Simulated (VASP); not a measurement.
All values below come from PBE GGA, VASP's PBE PAW potentials (set 64) (plane waves; VASP).

A VASP calculation is set up with these files.

### KPOINTS
```
kpoints
0
G
  6 6 3
0 0 0
```

### INCAR
```
# general
SYSTEM =SnS2
PREC   =Accurate
ENCUT  =480   # plane-wave cut-off (eV)
LREAL  =.FALSE.   # projection in real space or not
LASPH  =.TRUE.   # aspherical one-centre terms

# electronic loop
EDIFF  =1E-6   # SCF stop (eV)
NELM   =100
ALGO   =Normal
LMAXMIX=4

# smearing
ISMEAR =0   # Gaussian
SIGMA  =0.05   # width (eV)

# functional
GGA    =PE

# ions
IBRION =2   # conjugate gradients
NSW    =60   # most ionic steps
ISIF   =3
EDIFFG =-0.02

# output
LWAVE  =.FALSE.
LCHARG =.FALSE.
```

POSCAR:
```
SnS2
1.0
  3.6980392152   0.0000000000   0.0000000000
 -1.8490196075   3.2025961068   0.0000000000
  0.0000000000   0.0000000000   6.7705370014
Sn S
1 2
Cartesian
  3.6980392152   0.0000000000   6.7705370014
 -0.0000018490   2.1350651387   1.4775572690
  1.8490214567   1.0675309681   5.2929797324
```

POTCAR, in this order: Sn S (PBE.64 set). Program: vasp_std.

Output of the run:

OUTCAR:
```
 ion  position               nearest neighbor table
   1  0.000  0.000  0.000-   2 2.60   3 2.60   3 2.60   2 2.60   3 2.60   2 2.60
   2  0.333  0.667  0.218-   1 2.60   1 2.60   1 2.60
   3  0.667  0.333  0.782-   1 2.60   1 2.60   1 2.60
  LATTYP: Found a hexagonal cell.
 ALAT       =     3.6980392152
 C/A-ratio  =     1.8308451067
 Subroutine PRICEL returns:
 Original cell was already a primitive cell.
 Subroutine GETGRP returns: Found 12 space group operations
The static configuration has the point symmetry D_3d.
The dynamic configuration has the point symmetry D_3d.
 Subroutine INISYM returns: Found 12 space group operations
 Subroutine IBZKPT returns following result:
 Found     17 irreducible k-points:

 Following reciprocal coordinates:
            Coordinates               Weight
  0.000000  0.000000  0.000000      1.000000
  0.166667 -0.000000  0.000000      6.000000
  0.333333 -0.000000  0.000000      6.000000
  0.500000 -0.000000  0.000000      3.000000
  0.166667  0.166667  0.000000      6.000000
  0.333333  0.166667  0.000000     12.000000
  0.333333  0.333333  0.000000      2.000000
...
```

**OSZICAR**
```
       N       E                     dE             d eps       ncg     rms          rms(c)
DAV:   1     0.713061946960E+02    0.71306E+02   -0.60757E+03   408   0.101E+03
DAV:   2    -0.811554748892E+01   -0.79422E+02   -0.74857E+02   568   0.172E+02
DAV:   3    -0.137101971435E+02   -0.55946E+01   -0.55483E+01   512   0.514E+01
DAV:   4    -0.138165186322E+02   -0.10632E+00   -0.10599E+00   528   0.808E+00
DAV:   5    -0.138195911012E+02   -0.30725E-02   -0.30716E-02   500   0.137E+00    0.801E+00
DAV:   6    -0.133103030130E+02    0.50929E+00   -0.73610E-01   484   0.534E+00    0.557E+00
DAV:   7    -0.132548890097E+02    0.55414E-01   -0.26602E-01   516   0.305E+00    0.196E+00
DAV:   8    -0.132494149700E+02    0.54740E-02   -0.16592E-02   492   0.970E-01    0.405E-01
DAV:   9    -0.132495633046E+02   -0.14833E-03   -0.20932E-03   524   0.365E-01    0.118E-01
DAV:  10    -0.132495875434E+02   -0.24239E-04   -0.29597E-04   496   0.117E-01    0.696E-02
DAV:  11    -0.132496170592E+02   -0.29516E-04   -0.65764E-05   504   0.664E-02    0.322E-02
DAV:  12    -0.132496157551E+02    0.13041E-05   -0.30602E-06   496   0.147E-02    0.644E-03
DAV:  13    -0.132496182995E+02   -0.25444E-05   -0.32787E-06   484   0.148E-02    0.244E-03
DAV:  14    -0.132496182990E+02    0.45077E-09   -0.79825E-08   296   0.226E-03
   1 F= -.13249618E+02 E0= -.13249618E+02  d E =-.132496E+02
```

File OUTCAR:
```
------------------------ aborting loop because EDIFF is reached ----------------------------------------
  FORCE on cell =-STRESS in cart. coord.  units (eV):
  Direction    XX          YY          ZZ          XY          YZ          ZX
  --------------------------------------------------------------------------------------
  Total        0.0148828      0.0148828      0.0168347      0.0000000      0.0000000     -0.0000000
  in kB        0.2973706      0.2973707      0.3363706      0.0000000      0.0000000     -0.0000000
  external PRESSURE =       0.3103706 kB  Pullay stress =       0.0000000 kB
  volume of cell :       80.19
      direct lattice vectors                 reciprocal lattice vectors
     3.698039215  0.000000000  0.000000000     0.270413574  0.156123340  0.000000000
    -1.849019608  3.202596107  0.000000000     0.000000000  0.312246679  0.000000000
     0.000000000  0.000000000  6.770537001     0.000000000  0.000000000  0.147698772
  FREE ENERGIE OF THE ION-ELECTRON SYSTEM (eV)
  ---------------------------------------------------
  free  energy   TOTEN  =       -13.2496182990 eV

  energy  without entropy=      -13.2496182990  energy(sigma->0) =      -13.24961830

 reached required accuracy - stopping structural energy minimisation
```
(Selected blocks of OUTCAR.)

Without a dispersion term in the relaxation, distances and binding between the weakly bound layers, chains or molecules are unreliable, and so is what depends on them.

The structure comes from a computed database's SnS2 entry (P-3m1); how it stands against other phases isn't given here. It was relaxed first, which changed the volume by +10 %. The start is the result of an earlier pass.
